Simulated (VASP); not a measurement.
Data:

```
CELL_PARAMETERS angstrom
      3.64990     0.00000     0.00000
      0.00000     3.64990     0.00000
      0.00000     0.00000    10.94569
ATOMIC_POSITIONS crystal
  Zn 0.00000 0.00000 0.00000
  Zn 0.50000 0.50000 0.50000
  Cl 0.50000 0.00000 0.12345
  Cl 0.50000 0.00000 0.62345
  Cl 0.00000 0.50000 0.37655
  Cl 0.00000 0.50000 0.87655
```

Calculation: PBEsol GGA, VASP's PBE PAW potentials (set 64) (plane waves; VASP 6.6.1). Numerical set-up: 400 eV cut-off, 6×6×2 Γ-centred mesh, Gaussian smearing of 0.010 eV, potentials Zn Cl.

Without a dispersion term in the relaxation, distances and binding between the weakly bound layers, chains or molecules are unreliable, and so is what depends on them.

**Question.** Give the electronic dielectric tensor ε∞ (DFPT, local fields included).

**Answer.** 
```
3.25  0.00  0.00
0.00  3.25  0.00
0.00  0.00  2.91
```

**Question.** Give the Born effective charges.

**Answer.** 
```json
[
 {"atom": "Zn1", "Z*xx": "2.16", "Z*yy": "2.16", "Z*zz": "1.44", "mean": "1.92"},
 {"atom": "Zn2", "Z*xx": "2.16", "Z*yy": "2.16", "Z*zz": "1.44", "mean": "1.92"},
 {"atom": "Cl3", "Z*xx": "-1.63", "Z*yy": "-0.53", "Z*zz": "-0.72", "mean": "-0.96"},
 {"atom": "Cl4", "Z*xx": "-0.53", "Z*yy": "-1.63", "Z*zz": "-0.72", "mean": "-0.96"},
 {"atom": "Cl5", "Z*xx": "-1.63", "Z*yy": "-0.53", "Z*zz": "-0.72", "mean": "-0.96"},
 {"atom": "Cl6", "Z*xx": "-0.53", "Z*yy": "-1.63", "Z*zz": "-0.72", "mean": "-0.96"}
]
```

The structure comes from a computed database's ZnCl2 entry (P4_2/nmc); how it stands against other phases isn't given here. It was relaxed first.
